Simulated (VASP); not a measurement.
# Na3Sc (Pm-3m) in VASP: further runs

Runs on Na3Sc. Level: PBEsol. Tasks: single point, relaxation of cell and atoms.

Everything below comes from runs of VASP 6.6.1. Logs are shortened: lines on timing, memory, paths and dates and some standing lists are left out, and cuts for length are marked.

### Step 1. The cell of the first run

Symmetry: Pm-3m, No. 221, cubic system. Conventional cell: a = 4.984 Å, b = 4.984 Å, c = 4.984 Å, α = 90.00°, β = 90.00°, γ = 90.00°. Sc (site symmetry m-3m) has 12 Na at 3.52 Å within 4.6 Å. Within 4.6 Å of Na (site symmetry 4/mmm) lie 4 Sc at 3.52 Å and 8 Na at 3.52 Å.

### Step 2. Single point, PBEsol

The input, INCAR:

```
ALGO = Normal
EDIFF = 1E-6
ENCUT = 520
GGA = PS
ISIF = 2
ISMEAR = 1
LASPH = True
LCHARG = True
LELF = True
LREAL = False
LVHAR = True
LWAVE = False
NBANDS = 24
NELM = 60
PREC = Accurate
SIGMA = 0.05
```

The input, KPOINTS:

```
k-points
0
Gamma
  5 5 5
```

The input, POSCAR:

```
Na3Sc
1.0
    4.9837476489      0.0000000000      0.0000000000
    0.0000000000      4.9837476489      0.0000000000
    0.0000000000      0.0000000000      4.9837476489
Sc Na
1 3
Direct
    0.0000000000      0.0000000000      0.0000000000
    0.0000000000      0.5000000000      0.5000000000
    0.5000000000      0.0000000000      0.5000000000
    0.5000000000      0.5000000000      0.0000000000
```

Potentials or basis: VASP PAW PBE potentials, release 64 (Sc_sv, Na_pv).

Command:

```bash
cat potpaw_PBE.64/Sc_sv/POTCAR potpaw_PBE.64/Na_pv/POTCAR > POTCAR
mpirun -np 1 vasp_std > vasp.out
```

OUTCAR:

```text
EDIFF = 1E-6
   ENCUT = 520
   GGA = PS
   ISIF = 2
   ISMEAR = 1
   LASPH = True
   LREAL = False
   NELM = 60
   PREC = Accurate

 ion  position               nearest neighbor table
   1  0.000  0.000  0.000-
   2  0.000  0.500  0.500-
   3  0.500  0.000  0.500-
   4  0.500  0.500  0.000-

  LATTYP: Found a simple cubic cell.
 ALAT       =     4.9837476489

  Lattice vectors:

 A1 = (   4.9837476489,   0.0000000000,   0.0000000000)
 A2 = (   0.0000000000,   4.9837476489,   0.0000000000)
 A3 = (   0.0000000000,   0.0000000000,   4.9837476489)

Analysis of symmetry for initial positions (statically):
=====================================================================
 Subroutine PRICEL returns:
 Original cell was already a primitive cell.

 Routine SETGRP: Setting up the symmetry group for a
 simple cubic supercell.

 Subroutine GETGRP returns: Found 48 space group operations
 (whereof 48 operations were pure point group operations)
 out of a pool of 48 trial point group operations.

The static configuration has the point symmetry O_h .

Analysis of symmetry for dynamics (positions and initial velocities):
=====================================================================
 Subroutine PRICEL returns:
 Original cell was already a primitive cell.

 Routine SETGRP: Setting up the symmetry group for a
 simple cubic supercell.

 Subroutine GETGRP returns: Found 48 space group operations
 (whereof 48 operations were pure point group operations)
 out of a pool of 48 trial point group operations.

The dynamic configuration has the point symmetry O_h .

 Subroutine INISYM returns: Found 48 space group operations
 (whereof 48 operations are pure point group operations),
 and found     1 'primitive' translations

----------------------------------------------------------------------------------------

                                     Primitive cell

  volume of cell :     123.7850

  direct lattice vectors                    reciprocal lattice vectors
[... 67 lines left out ...]
   PREC   = accura    normal or accurate (medium, high low for compatibility)
   ISTART =      0    job   : 0-new  1-cont  2-samecut
   ICHARG =      2    charge: 1-file 2-atom 10-const
   ISPIN  =      1    spin polarized calculation?
   LNONCOLLINEAR =      F non collinear calculations
   LSORBIT =      F    spin-orbit coupling
   LASPH  =      T    aspherical Exc in radial PAW
   ENCUT  =  520.0 eV  38.22 Ry    6.18 a.u.   9.27  9.27  9.27*2*pi/ulx,y,z
   NELM   =     60;   NELMIN=  2; NELMDL= -5     # of ELM steps
   EDIFF  = 0.1E-05   stopping-criterion for ELM
   LREAL  =      F    real-space projection
   EDIFFG = 0.1E-04   stopping-criterion for IOM
   NSW    =      0    number of steps for IOM
   IBRION =     -1    ionic relax: 0-MD 1-quasi-New 2-CG
   NFREE  =      0    steps in history (QN), initial steepest desc. (CG)
   ISIF   =      2    stress and relaxation
   ISYM   =      2    0-nonsym 1-usesym 2-fastsym
   POTIM  = 0.5000    time-step for ionic-motion
   TEBEG  =    0.0;   TEEND  =   0.0 temperature during run
   PSTRESS=    0.0 pullay stress
   NELECT =      32.0000    total number of electrons
   NUPDOWN=      -1.0000    fix difference up-down
   EMIN   =  10.00;   EMAX   =-10.00  energy-range for DOS
   EFERMI =   0.00;   METHOD = LEGACY
   ISMEAR =     1;   SIGMA  =   0.05  broadening in eV -4-tet -1-fermi 0-gaus
   EFERMI_NEDOS =   21; number of points for ismear=-14 and -15
   IALGO  =     38    algorithm
   IMIX   =      4    mixing-type and parameters
     AMIX     =   0.40;   BMIX     =  1.00
     AMIX_MAG =   1.60;   BMIX_MAG =  1.00
  volume/ion in A,a.u.               =      30.95       208.84
  Fermi-wavevector in a.u.,A,eV,Ry     =   1.042883  1.970762 14.797754  1.087604
  Thomas-Fermi vector in A             =   2.177567
   LORBIT       =      0    0 simple, 1 ext, 2 COOP (PROOUT), +10 PAW based schemes
   GGA     = PS    functional components
   LHFCALC =     F    Hartree Fock is set to
   AEXX    =    0.0000 exact exchange contribution
   IVDW    =     0    specifies the selected vdW correction
   LEPSILON=     F    determine dielectric tensor
   LRPA    =     F    only Hartree local field effects (RPA)
 non-spin polarized calculation
 Methfessel and Paxton  Order N= 1 SIGMA  =   0.05
  energy-cutoff  :      520.00
  volume of cell :      123.79
 maximum number of plane-waves:      3353
 NGX is ok and might be reduce to    40
   NGX = 19   NGY = 19   NGZ = 19

 number of electron      31.9999967 magnetization

 Free energy of the ion-electron system (eV)
  ---------------------------------------------------
  ext. energy  EPLUGINS =         0.00000000
  ---------------------------------------------------
  free energy    TOTEN  =        -8.98469249 eV

  energy without entropy =       -8.97874160  energy(sigma->0) =       -8.98270886

 E-fermi :   1.1107     XC(G=0):  -7.5677

 val. band max:        1.0957220100   @ k =   0.4000   0.2000   0.0000
 cond. band min:       1.1117738822   @ k =   0.4000   0.4000   0.2000
 fundamental gap:      0.0160518722
 Fermi energy:         1.1107353037

 k-point     1 :       0.0000    0.0000    0.0000
  band No.  band energies     occupation
      1     -49.4899      2.00000
      2     -28.1805      2.00000
      3     -28.1805      2.00000
      4     -28.1805      2.00000
      5     -23.0242      2.00000
      6     -23.0242      2.00000
[... 259 lines left out ...]
     23       2.5036      0.00000
     24       4.5927      0.00000

------------------------ aborting loop because EDIFF is reached ----------------------------------------

  FORCE on cell =-STRESS in cart. coord.  units (eV):
  Direction    XX          YY          ZZ          XY          YZ          ZX
  --------------------------------------------------------------------------------------
  -------------------------------------------------------------------------------------
  Total       -0.0087685     -0.0087685     -0.0087685     -0.0000000     -0.0000000      0.0000000
  in kB       -0.1134930     -0.1134930     -0.1134930     -0.0000000     -0.0000000      0.0000000
  external PRESSURE =      -0.1134930 kB  Pullay stress =       0.0000000 kB

 VOLUME and BASIS-vectors are now :
 -----------------------------------------------------------------------------
  energy-cutoff  :      520.00
  volume of cell :      123.79
      direct lattice vectors                 reciprocal lattice vectors
     4.983747649  0.000000000  0.000000000     0.200652214  0.000000000  0.000000000
     0.000000000  4.983747649  0.000000000     0.000000000  0.200652214  0.000000000
     0.000000000  0.000000000  4.983747649     0.000000000  0.000000000  0.200652214

 POSITION                                       TOTAL-FORCE (eV/Angst)
 -----------------------------------------------------------------------------------
      0.00000      0.00000      0.00000         0.000000      0.000000      0.000000
      0.00000      2.49187      2.49187         0.000000      0.000000      0.000000
      2.49187      0.00000      2.49187         0.000000      0.000000      0.000000
      2.49187      2.49187      0.00000         0.000000      0.000000      0.000000
 -----------------------------------------------------------------------------------
    total drift:                               -0.000000      0.000000     -0.000000

  FREE ENERGIE OF THE ION-ELECTRON SYSTEM (eV)
  ---------------------------------------------------
  free  energy   TOTEN  =        -8.9846924937 eV

  energy  without entropy=       -8.9787416033  energy(sigma->0) =       -8.98270886
```

stdout:

```text
POSCAR found type information on POSCAR ScNa
 POSCAR found :  2 types and       4 ions
 scaLAPACK will be used
 -----------------------------------------------------------------------------
|                                                                             |
|                                                                             |
|     You enforced a specific xc type in the INCAR file but a different       |
|     I HOPE YOU KNOW WHAT YOU ARE DOING!                                     |
|                                                                             |
 -----------------------------------------------------------------------------

 LDA part: xc-table for (Slater+PW92), standard interpolation
 POSCAR, INCAR and KPOINTS ok, starting setup
 FFT: planning ... GRIDC
 FFT: planning ... GRID_SOFT
 FFT: planning ... GRID
 WAVECAR not read
 entering main loop
```

Wall time 12 s (1 thread of Intel Xeon 6975P-C (Granite Rapids), shared host); peak memory 0.24 GiB.

What came out:

| Quantity | Value |
| --- | --- |
| Free energy | -8.9847 eV |
| Pressure | 0.0 GPa |
| Band gap on the k mesh | zero (bands 16 and 17 overlap by 0.28 eV) |

Caveat: the PAW data sets were made with another functional, which shifts forces and pressure a little.

### Step 3. Relaxation of cell and atoms, PBEsol

The input, INCAR:

```
SYSTEM = Na3Sc
  PREC = Accurate
  ENCUT = 600
  EDIFF = 1E-6
  ISMEAR = 1
  SIGMA = 0.05
  LREAL = .FALSE.
  LASPH = .TRUE.
  NELM = 80
  ALGO = Normal
  ISIF = 3
  LWAVE = .FALSE.
  LCHARG = .FALSE.
  GGA = PS
  IBRION = 2
  NSW = 80
  EDIFFG = -0.01
```

The input, KPOINTS:

```
Automatic mesh
0
G
  5 5 5
  0 0 0
```

POSCAR is that of step 2.

Potentials or basis: VASP PAW PBE potentials, release 64 (Sc_sv, Na_pv).

Command:

```bash
cat potpaw_PBE.64/Sc_sv/POTCAR potpaw_PBE.64/Na_pv/POTCAR > POTCAR
mpirun -np 1 vasp_std > vasp.out
```

Wall time 13 s (1 thread of Intel Xeon 6975P-C (Granite Rapids), shared host); peak memory 0.24 GiB.

The run converged. Its results:

- Free energy: -8.9851 eV
- Pressure after relaxing: 0.0 GPa
- Band gap on the k mesh: zero (bands 16 and 17 overlap by 0.28 eV)

Final structure:
```xyz
4
Lattice="4.9837 0.0000 0.0000 0.0000 4.9837 0.0000 0.0000 0.0000 4.9837" Properties=species:S:1:pos:R:3 pbc="T T T"
Sc    0.0000    0.0000    0.0000
Na    0.0000    2.4919    2.4919
Na    2.4919    0.0000    2.4919
Na    2.4919    2.4919    0.0000
```

Levels at points of the mesh, in eV from the Fermi level:
| k point | band 14 | band 15 | band 16 | band 17 | band 18 | band 19 |
| --- | --- | --- | --- | --- | --- | --- |
| (0.00, 0.00, 0.00) | -3.89 | -0.08 | -0.08 | 0.79 | 0.79 | 0.79 |

Caveat: the relaxation stopped at its first step, so nothing moved; the PAW data sets were made with another functional, which shifts forces and pressure a little.

[end of part 1 of 2]
